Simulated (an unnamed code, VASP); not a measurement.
# InAsH2 (honeycomb InAs sheet capped with H on both sides): VASP beside the unnamed code

One calculation is typed for both programs; each brings its own data sets. How far apart do they land? Of the first pair: The structure shown is the start of the unnamed-code relaxation below; VASP solves that cell, so the two are compared at the walk's first step.

Main program and level: unnamed code; plane waves, with VASP 6.6.1 beside it; PBE.

### Step 1. Set-up

The cell holds 4 atoms: 1 In, 1 As and 2 H. Cell: a = 4.620 Å, b = 4.620 Å, c = 16.830 Å, α = 90.0°, β = 90.0°, γ = 120.0°. As first built, before any earlier steps moved the atoms or strained the cell (in the runner's words): own sheet built from covalent radii; start for a relaxation. Vacuum lies along c.

### Step 2. The unnamed code: relaxation, PBE

The unnamed code runs on its default PAW (the set named soft_2) files.

The two programs are compared at the cell with which this relaxation starts, whose forces are those of its first step.

input.yaml reads:

```yaml
crystal:
  lattice:
    - [4.619559, 0.0, 0.0]
    - [-2.309779, 4.000655, 0.0]
    - [0.0, 0.0, 16.83]
  atoms:
    - { symbol: In, position: [0.33333333, 0.66666667, 0.51440879] }
    - { symbol: As, position: [0.66666667, 0.33333333, 0.47875817] }
    - { symbol: H, position: [0.33333333, 0.66666667, 0.61720143] }
    - { symbol: H, position: [0.66666667, 0.33333333, 0.38963161] }
kpoints:
  mp_grid: { grid: [4, 4, 1] }
scf:
  occupations: { method: fermi_dirac, width: 0.05 }
  max_iter: 100
hamiltonian:
  xc: pbe
relax:
  adjacent_minimum: "off"
  f_tol: 0.05
  max_steps: 40
  cell: { fix: [c, alpha, beta] }
```

The run is started by

```sh
$ dft run input.yaml --threads 4 --pin off --max-ram 10240MiB --backend cpu --events-out ev --progress --plain --runs-dir out
```

Numbers of over 12 decimals in the logs are rounded to 6 here.

Log:

```text
Engine: dft, x86_64-unknown-linux-gnu
Pseudopotentials: kind: paw
Pseudopotential: In, paw, valence charge 13, recommended cutoff 420 eV (normal), In.paw
Pseudopotential: As, paw, valence charge 15, recommended cutoff 420 eV (normal), As.paw
Pseudopotential: H, paw, valence charge 1, recommended cutoff 420 eV (normal), H.paw
Functional definition: PBE
  parameter kappa = 0.804
  parameter beta = 0.066725
  exchange = pbe_x(kappa = kappa, mu = beta*pi^2/3)
  correlation = pbe_c(beta = beta)
Crystal: 4 atoms, lattice volume = 311.040 Å³
Basis set: ecut = 420 eV, 6123 PW (Γ), exchange–correlation on 64×64×240 points (8 copies of the dense FFT grid, shifted against one another)
Bands: 19, of which v1, the nominal top of the filled ones, is band 15 counted from 1 (14 counted from 0)
Symmetry: 6 space group operations
Space group: P3m1 (ITA 156), of the structure as read, at distance tolerance 6.8e-5 Å
k-points: 4 of 16 (time reversal used)
Non-local potential: In, projectors of the file, l = 0: 2, l = 1: 2, l = 2: 2, l = 3: 2
Non-local potential: As, projectors of the file, l = 0: 2, l = 1: 2, l = 2: 3, l = 3: 1
Non-local potential: H, projectors of the file, l = 0: 2, l = 1: 1
PAW form: soft (Blöchl's): semilocal exchange-correlation on the pseudo side does not see the compensation charge
PAW one-centre angular grid: In, 590 points (default); XC on 64 Gauss nodes
PAW one-centre angular grid: As, 590 points (default); XC on 64 Gauss nodes
PAW one-centre angular grid: H, 110 points (default); XC on 64 Gauss nodes
Initial density: superposition of atomic densities (neutral atoms: chi_scale 0, normalization atom), corrected by the library's trained network
Initial wavefunctions: pseudopotential atomic-orbital guess
Functional: x = pbe(κ = 0.804, μ = 0.219515), c = pbe(β = 0.066725)
SCF iter   1: F=—  HF=-10485.197127 eV  |F-HF|=—  |Δ(HF+E_count)|=         —  Δρ=1.40e-3  dr2=1.16e-2  ethr=1.77e-3  ⟨swp⟩=6.2  Hψ=424  notcnv=0
preconditioner: auto → Resta (q_TF=auto, 1.848 Å⁻¹)  ε∞=1.5  [insulator: Δε(μ)=0.889 eV  Ē_g=13.299 eV  σ=0.050 eV  W_gap=1.00  n_scr=38 (ndim 8)  ℏωp=9.4 eV  f_vac=0.707  D(μ)=0.00/eV (n_scr^D=0)  ε∞_Penn≈1.5  vacuum switching on, ρ_ref=1.3e-2 e/Å³]
SCF iter   2: F=—  HF=-10485.196943 eV  |F-HF|=—  |Δ(HF+E_count)|=   1.85e-4  Δρ=4.98e-4  dr2=1.56e-3  ethr=3.87e-5  ⟨swp⟩=2.2  Hψ=164  notcnv=0
SCF iter   3: F=—  HF=-10485.198175 eV  |F-HF|=—  |Δ(HF+E_count)|=   1.23e-3  Δρ=2.08e-4  dr2=3.50e-4  ethr=5.18e-6  ⟨swp⟩=2.0  Hψ=103  notcnv=0
SCF iter   4: F=—  HF=-10485.198421 eV  |F-HF|=—  |Δ(HF+E_count)|=   2.46e-4  Δρ=8.03e-5  dr2=4.99e-5  ethr=1.17e-6  ⟨swp⟩=2.5  Hψ=113  notcnv=0
SCF iter   5: F=—  HF=-10485.198486 eV  |F-HF|=—  |Δ(HF+E_count)|=   6.53e-5  Δρ=2.35e-5  dr2=1.78e-6  ethr=1.66e-7  ⟨swp⟩=2.0  Hψ=97  notcnv=0
SCF iter   6: F=—  HF=-10485.198488 eV  |F-HF|=—  |Δ(HF+E_count)|=   1.42e-6  Δρ=6.12e-6  dr2=1.38e-7  ethr=5.94e-9  ⟨swp⟩=2.8  Hψ=132  notcnv=0
SCF iter   7: F=-10485.198488 eV  HF=-10485.198488 eV  |F-HF|=5.86e-8  |Δ(HF+E_count)|=   6.94e-7  Δρ=1.46e-6  dr2=7.91e-9  ethr=3.33e-10  ⟨swp⟩=4.8  Hψ=255  notcnv=0
SCF 1 converged in 7 iterations: F = -10485.198488 eV  dr2 = 7.91e-9
  greatest PAW one-centre occupation: 0.999 electrons in one spin orbital (limit 2), on the As atom at site 1 (counted from 0), in its partial waves of l = 2
relax step   1: F+E_penalty+E_count = -10485.19848831 eV  Δ(F+E_penalty+E_count) = +0.000e0 eV  max|allowed force component| = 5.005e-1 eV/Å  Δτ_max = 0.0000 Å  P = -0.157 GPa  Ω = 311.040 Å³  fix = [c, alpha, beta]  reactions: c +0.757 GPa  (7 SCF iters, dr2 threshold 1.00e-7 eV, accepted)
[...]
relax step   3: F+E_penalty+E_count = -10485.30974033 eV  Δ(F+E_penalty+E_count) = -7.943e-2 eV  max|allowed force component| = 1.141e-1 eV/Å  Δτ_max = 0.0775 Å  P = -0.331 GPa  Ω = 296.653 Å³  energy of the carried Pulay correction = +1.650e-3 eV  fix = [c, alpha, beta]  reactions: c +0.013 GPa  (6 SCF iters, dr2 threshold 4.00e-7 eV, accepted)
[...]
relax step   4: F+E_penalty+E_count = -10485.32773914 eV  Δ(F+E_penalty+E_count) = -1.800e-2 eV  max|allowed force component| = 6.594e-2 eV/Å  Δτ_max = 0.0042 Å  P = -0.098 GPa  Ω = 288.589 Å³  energy of the carried Pulay correction = +2.610e-3 eV  fix = [c, alpha, beta]  reactions: c +0.021 GPa  (5 SCF iters, dr2 threshold 4.00e-7 eV, accepted)
[...]
relax step   5: F+E_penalty+E_count = -10485.33160468 eV  Δ(F+E_penalty+E_count) = -3.866e-3 eV  max|allowed force component| = 4.536e-2 eV/Å  Δτ_max = 0.0138 Å  P = +0.004 GPa  Ω = 283.664 Å³  energy of the carried Pulay correction = +3.208e-3 eV  fix = [c, alpha, beta]  reactions: c -0.017 GPa  (5 SCF iters, dr2 threshold 2.72e-7 eV, accepted)
[...]
relax step   6: F+E_penalty+E_count = -10485.32891694 eV  Δ(F+E_penalty+E_count) = +2.688e-3 eV  max|allowed force component| = 4.448e-2 eV/Å  Δτ_max = 0.0000 Å  P = -0.002 GPa  Ω = 283.664 Å³  fix = [c, alpha, beta]  reactions: c -0.020 GPa  stress off target by 7.06e-3 GPa on what of the cell is left free  SCF on the basis re-selected at this cell (its energy is not comparable with the rows above)  (7 SCF iters)
basis re-selected at this cell: Δ(F+E_penalty+E_count) = +2.688e-3 eV, ΔP = -0.006 GPa vs the last step (what re-selecting the basis moved, of the pressure what is left beyond the Pulay correction that the steps carried, after the strain that the cell walked since its last selection, with what the two solves' SCF thresholds leave and, on support functions, any second-order correction that the steps lacked; it is no measure of the basis error at this ecutwfc). The dense FFT grid was sized anew with the basis: this SCF ran on 30×30×120 points, the steps before it on 32×32×120, so part of this shift can come from that change (see relax.cell in the input reference). [rest of the remark cut]
SCF converged after 7 iterations
Free energy (F): -10485.328917 eV
Harris-Foulkes:  -10485.328917 eV  (|F-HF|=3.64e-12)
Internal energy: -10485.328916 eV  (E = F + TS)
E sigma→0 (E₀):  -10485.328917 eV
Entropy (-TS):   -0.000001 eV (-0.000 meV/atom)
Fermi energy:    -2.135409 eV
--- Per-component energies (eV) ---
  E_band       = -606.434601
  E_kinetic    = 371.268324
  E_local      = -12805.174713  (includes V_loc(G=0)·N_el)
  E_nonlocal   = -300.080903
  E_hartree    = 6200.824849
  E_xc         = -310.673934
  E_vxc        = -199.338743  (∫ρ·V_xc dr)
  E_paw        = -5992.434062  (= ΣΔE_a)
  E_vpaw       = -74.756042  (= ΣTr[D̂ρ^β])
  E_aug_tail   = -0.002247  (compensation charges beyond the density's cutoff)
  E_ewald      = 2350.943770
  E_smearing   = -0.000001  (= −TS)
  E_closure    = -0.000000  (closes the sum)
  Σ components = -10485.328917   (vs F -10485.328917, Δ=0.00e0)
--- Forces (eV/Å), atoms counted from 1 ---
  atom   1  In    -0.00000000     0.00000000     0.02265161
  atom   2  As     0.00000000    -0.00000000    -0.04448019
  atom   3  H     -0.00000000     0.00000000    -0.00366037
  atom   4  H     -0.00000000     0.00000000     0.02548880
  max |Σ_I F_I| component: 1.52e-7 eV/Å
--- Stress (GPa, compression-positive) ---
        0.007057       0.000000      -0.000000
        0.000000       0.007057      -0.000000
       -0.000000      -0.000000      -0.020205
  P = ⅓ Tr σ = -0.0020 GPa (-0.020 kbar)
--- Relaxed structure (5 steps of the walk, 5 accepted, 1 SCFs on fresh bases) ---
  F+E_penalty+E_count = -10485.32891694 eV   max|allowed force component| = 4.448e-2 eV/Å   (the final SCF, on the basis selected at the relaxed cell)
  cell:  # Å, volume = 283.6642 Å³
    - [4.411588, -2.756790691839195e-7, 0]
    - [-2.205794, 3.820547, 0]
    - [0, 0, 16.83]
  atoms:
    - { symbol: In, position: [0.333333, 0.666667, 0.521521] }
    - { symbol: As, position: [0.666667, 0.333333, 0.472027] }
    - { symbol: H, position: [0.333333, 0.666667, 0.624844] }
    - { symbol: H, position: [0.666667, 0.333333, 0.381608] }
```

Wall time 3.5 s (4 threads of Intel Xeon Platinum 8488C (Sapphire Rapids), shared host); peak memory 0.59 GiB.

### Step 3. VASP: single point, PBE, start cell, pair 1

The same cell, functional, mesh and smearing now go to VASP, with its own data sets.

Lines of VASP's logs that name or quote its potential files are left out.

INCAR reads:

```
SYSTEM = InAsH2
PREC = Accurate
ENCUT = 400
EDIFF = 1E-06
NELM = 120
ISMEAR = -1
SIGMA = 0.05
LREAL = .FALSE.
ALGO = Normal
GGA = PE
NBANDS = 16
LORBIT = 11
LWAVE = .FALSE.
LCHARG = .FALSE.
ISIF = 2
LASPH = .TRUE.
GGA_COMPAT = .FALSE.
EFERMI = MIDGAP
```

POSCAR reads:

```
InAsH2
1.0
    4.6195590000      0.0000000000      0.0000000000
   -2.3097790000      4.0006550000      0.0000000000
    0.0000000000      0.0000000000     16.8300000000
In As H
1 1 2
Direct
    0.3333332195      0.6666665833      0.5144087938
    0.6666665528      0.3333332500      0.4787581699
    0.3333332195      0.6666665833      0.6172014260
    0.6666665528      0.3333332500      0.3896316102
```

KPOINTS reads:

```
Automatic mesh
0
Gamma
4 4 1
0 0 0
```

PAW data sets: In_d, As and H (PBE family, release 64).

The run is started by

```sh
$ mpirun -np 1 vasp_std
```

Log:

```text
[banner, memory and clock lines left out]
running    1 mpi-ranks, on    1 nodes
 distrk:  each k-point on    1 cores,    1 groups
 distr:  one band on    1 cores,    1 groups

 POSCAR found type information on POSCAR InAsH
 POSCAR found :  3 types and       4 ions
 LDA part: xc-table for (Slater+PW92), standard interpolation
 POSCAR, INCAR and KPOINTS ok, starting setup
 FFT: planning ... GRIDC
 FFT: planning ... GRID_SOFT
 FFT: planning ... GRID
 WAVECAR not read
 entering main loop
       N       E                     dE             d eps       ncg     rms          rms(c)
DAV:   1     0.117772584636E+03    0.11777E+03   -0.66036E+03   128   0.741E+02
DAV:   2    -0.312681024584E+01   -0.12090E+03   -0.12010E+03   160   0.220E+02
DAV:   3    -0.140231424487E+02   -0.10896E+02   -0.10871E+02   168   0.820E+01
DAV:   4    -0.142923186399E+02   -0.26918E+00   -0.26914E+00   168   0.185E+01
DAV:   5    -0.143018219537E+02   -0.95033E-02   -0.95032E-02   200   0.237E+00    0.616E+00
DAV:   6    -0.136218883307E+02    0.67993E+00   -0.70332E-01   168   0.113E+01    0.337E+00
DAV:   7    -0.134567222357E+02    0.16517E+00   -0.98585E-01   160   0.638E+00    0.816E-01
DAV:   8    -0.134582245006E+02   -0.15023E-02   -0.11650E-01   176   0.275E+00    0.763E-01
DAV:   9    -0.134580540704E+02    0.17043E-03   -0.32037E-03   192   0.355E-01    0.650E-01
DAV:  10    -0.134570707406E+02    0.98333E-03   -0.21648E-03   192   0.330E-01    0.160E-01
DAV:  11    -0.134561232091E+02    0.94753E-03   -0.17401E-03   192   0.282E-01    0.210E-01
DAV:  12    -0.134562767783E+02   -0.15357E-03   -0.20333E-04   176   0.103E-01    0.195E-01
DAV:  13    -0.134562146436E+02    0.62135E-04   -0.32769E-04   176   0.118E-01    0.324E-01
DAV:  14    -0.134562543245E+02   -0.39681E-04   -0.66136E-05   144   0.587E-02    0.740E-02
DAV:  15    -0.134564309224E+02   -0.17660E-03   -0.46804E-05   160   0.445E-02    0.515E-02
DAV:  16    -0.134565265028E+02   -0.95580E-04   -0.99158E-06   168   0.168E-02    0.186E-02
DAV:  17    -0.134565958508E+02   -0.69348E-04   -0.11344E-05   168   0.155E-02    0.145E-02
DAV:  18    -0.134566560703E+02   -0.60219E-04   -0.28165E-06   176   0.652E-03    0.153E-02
DAV:  19    -0.134567190338E+02   -0.62964E-04   -0.44036E-06   176   0.704E-03    0.954E-03
DAV:  20    -0.134567391281E+02   -0.20094E-04   -0.85749E-07   176   0.429E-03    0.243E-03
DAV:  21    -0.134567502492E+02   -0.11121E-04   -0.49103E-07   160   0.320E-03    0.324E-04
DAV:  22    -0.134567540785E+02   -0.38293E-05   -0.99412E-08   136   0.121E-03    0.197E-03
DAV:  23    -0.134567562748E+02   -0.21964E-05   -0.65130E-08   152   0.859E-04    0.551E-04
DAV:  24    -0.134567570160E+02   -0.74116E-06   -0.21263E-08   144   0.491E-04
   1 F= -.13456757E+02 E0= -.13456745E+02  d E =-.242666E-04
```

OUTCAR, selected parts (step 3):

```text
ion  position               nearest neighbor table
   1  0.333  0.667  0.514-   3 1.73   2 2.73   2 2.73   2 2.73
   2  0.667  0.333  0.479-   4 1.50   1 2.73   1 2.73   1 2.73
   3  0.333  0.667  0.617-   1 1.73
   4  0.667  0.333  0.390-   2 1.50

  LATTYP: Found a hexagonal cell.
 ALAT       =     4.6195590000
 C/A-ratio  =     3.6432049033

 Subroutine GETGRP returns: Found  6 space group operations
 (whereof  6 operations were pure point group operations)

The static configuration has the point symmetry C_3v.

 Found      4 irreducible k-points:

   k-points           NKPTS =      4   k-points in BZ     NKDIM =      4   number of bands    NBANDS=     16

   dimension x,y,z NGX =    30 NGY =   30 NGZ =  112
   dimension x,y,z NGXF=    60 NGYF=   60 NGZF=  224

   ENCUT  =  400.0 eV  29.40 Ry    5.42 a.u.   7.53  7.53 27.45*2*pi/ulx,y,z

   NELECT =      20.0000    total number of electrons

 k-points in reciprocal lattice and weights: Automatic mesh
   0.00000000  0.00000000  0.00000000       0.062
   0.25000000  0.00000000  0.00000000       0.375
   0.50000000  0.00000000  0.00000000       0.188
   0.25000000  0.25000000  0.00000000       0.375

 average (electrostatic) potential at core
       1-104.0399       2 -57.3976       3 -38.4280       4 -40.5218

 E-fermi :  -3.5351

 k-point     1 :       0.0000    0.0000    0.0000
  band No.  band energies     occupation
    ...
      6     -14.3793      2.00000
      7      -8.4677      2.00000
      8      -5.3883      2.00000
      9      -3.9965      1.99980
     10      -3.9965      1.99980
     11      -3.1083      0.00039
     12       0.5466      0.00000
     13       0.8909      0.00000
     14       0.8909      0.00000
     15       1.5636      0.00000
    ...

 k-point     2 :       0.2500    0.0000    0.0000
  band No.  band energies     occupation
    ...
      6     -14.1193      2.00000
      7      -8.5036      2.00000
      8      -6.4820      2.00000
      9      -4.7872      2.00000
     10      -4.5139      2.00000
     11      -1.5552      0.00000
     12       0.5641      0.00000
     13       1.3616      0.00000
     14       1.8110      0.00000
     15       2.1480      0.00000
    ...

 k-point     3 :       0.5000    0.0000    0.0000
  band No.  band energies     occupation
    ...
      6     -13.8103      2.00000
      7      -8.7831      2.00000
      8      -7.0974      2.00000
      9      -4.9477      2.00000
     10      -4.9140      2.00000
     11      -1.5070      0.00000
     12       0.8918      0.00000
     13       1.5350      0.00000
     14       2.7392      0.00000
     15       3.1255      0.00000
    ...

  Total       -1.2981579     -1.2981576      1.4983167     -0.0000002      0.0000000      0.0000000
  in kB       -6.6868621     -6.6868606      7.7178880     -0.0000008      0.0000000      0.0000000
  external PRESSURE =      -1.8852782 kB  Pullay stress =       0.0000000 kB

  energy-cutoff  :      400.00
  volume of cell :      311.04
      direct lattice vectors                 reciprocal lattice vectors
     4.619559000  0.000000000  0.000000000     0.216470880  0.124979508  0.000000000
    -2.309779000  4.000655000  0.000000000     0.000000000  0.249959069  0.000000000
     0.000000000  0.000000000 16.830000000     0.000000000  0.000000000  0.059417706

 POSITION                                       TOTAL-FORCE (eV/Angst)
 -----------------------------------------------------------------------------------
      0.00000      2.66710      8.65750        -0.000000      0.000000      0.336406
      2.30978      1.33355      8.05750        -0.000000      0.000000      0.043764
      0.00000      2.66710     10.38750         0.000000      0.000000      0.222356
      2.30978      1.33355      6.55750         0.000000      0.000000     -0.602526
 -----------------------------------------------------------------------------------
    total drift:                                0.000243      0.000243     -0.000909

  FREE ENERGIE OF THE ION-ELECTRON SYSTEM (eV)
  ---------------------------------------------------
  free  energy   TOTEN  =       -13.4567570160 eV

  energy  without entropy=      -13.4567327494  energy(sigma->0) =      -13.45674488

 total charge
# of ion       s       p       d       tot
------------------------------------------
    1        0.838   0.715   9.877  11.430
    2        1.212   1.566   0.034   2.812
    3        0.517   0.007   0.000   0.525
    4        0.547   0.018   0.000   0.565
--------------------------------------------------
tot          3.114   2.306   9.911  15.332

[... 1 further part left out ...]
```

### Step 4. Differences

Known differences besides the potentials themselves: the data sets hold 30 valence electrons in the unnamed code (on its default PAW (the set named soft_2) files) and 20 in VASP; the cutoff is 420 eV in the unnamed code and 400 eV in VASP. Total energies have different zeros and are not compared.

Forces (eV/Å; atoms numbered as in POSCAR):

```csv
atom,"unnamed code x, y, z","VASP x, y, z"
In1,"0.000, 0.000, 0.318","0.000, 0.000, 0.336"
As2,"0.000, 0.000, -0.046","0.000, 0.000, 0.044"
H3,"0.000, 0.000, 0.228","0.000, 0.000, 0.222"
H4,"0.000, 0.000, -0.501","0.000, 0.000, -0.603"
```

The forces differ by 40 meV/Å r.m.s., which is 18.9 % of the r.m.s. force of 0.210 eV/Å (both taken over all components). Where the cell holds vacuum, a pressure given here is an average over it and none of the material.

### Step 5. What the set-up changes

Further runs change the set-up of one program: the unnamed code's method, potentials or start, or VASP's data sets, cutoff or form of LDA. The table gives that difference for each run.

```
                                                            run  r.m.s. force difference (meV/Å)
                                                       as above                               40
VASP with the data sets In_d, As_d and H and a cutoff of 520 eV                               22
```

### Step 6. The unnamed code: relaxation, PBE

This run makes the geometry at which the two programs are then compared.

The structure compared here is the end of the unnamed-code relaxation.

This is the run of step 2 again, met here at its other cell.

(Part 1 of 2 ends here.)

[Lines on the potential files, build, host, timing and source positions are cut from VASP's logs without a mark.]

[Logs are printed without paths, hosts, clocks, repeated set-up lines and the standing remarks that a program may print on its own settings, such as how far it seeks lower states.]

[Hosts, paths, dates, database ids (printed as entryN), source tags and the programs' standing remarks are cut or masked in the printed files.]

[VASP runs that did not converge can be left out without a line of their own.]
